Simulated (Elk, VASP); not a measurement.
An input for Elk (PBEsol, spin-orbit coupling in second variation, all-electron FP-LAPW, Elk's shipped species files, APW+lo basis with extra local orbitals):

```
tasks
  0

xctype
  22

spinorb
  .true.

rgkmax
  7.5

gmaxvr
  16.0

nxlo
  2

lorbcnd
  .true.

lmaxi
  3

nempty
  10

swidth
  0.00367493

maxscl
  100

avec
    7.9465253984   -0.0000000643    0.0000000000
   -3.9732626435    6.8818928989    0.0000000000
    0.0000000000    0.0000000000    5.0642014523

sppath
  './'

atoms
  2
  'Li.in'
  2
  0.3333333333  0.6666666667  0.5000000000    0.0 0.0 0.0
  0.6666666667  0.3333333333  0.5000000000    0.0 0.0 0.0
  'Pd.in'
  1
  0.0000000000  0.0000000000  0.0000000000    0.0 0.0 0.0

ngridk
  9 9 12
```

Write the VASP files for the same calculation.

One set of files that does it:

POSCAR:
```
Li2Pd
4.205120
  1.0000000000   0.0000000000   0.0000000000
 -0.5000000000   0.8660254642   0.0000000000
  0.0000000000   0.0000000000   0.6372850240
Li Pd
2 1
Cartesian
 -0.0000005000   0.5773505981   0.3186425120
  0.5000005000   0.2886748661   0.3186425120
  0.0000000000   0.0000000000   0.0000000000
```

### INCAR
```
SYSTEM = Li2Pd
PREC = Accurate
ENCUT = 400
EDIFF = 1E-6
NELM = 100
ALGO = Normal
LREAL = .FALSE.
LASPH = .TRUE.
ISMEAR = -1
SIGMA = 0.1
GGA = PS
LMAXMIX = 4
LWAVE = .FALSE.
LCHARG = .FALSE.
ISIF = 2
LSORBIT = .TRUE.
LNONCOLLINEAR = .TRUE.
MAGMOM = 0.0 0.0 0.0 0.0 0.0 0.0 0.0 0.0 0.0
GGA_COMPAT = .FALSE.
LORBIT = 11
```

File KPOINTS:
```
Automatic mesh
0
G
 9 9 12
0 0 0
```

POTCAR, in this order: Li_sv Pd (PBE.64 set). Program: vasp_ncl.

The two runs describe the same crystal, functional and task. Each code takes its own potentials, basis and convergence tests.

VASP also gives the stress here, which the Elk input doesn't ask for.

The structure comes from a computed database's Li2Pd entry (P6/mmm); how it stands against other phases isn't given here. The cell was not relaxed at this level, and it may have been scaled.
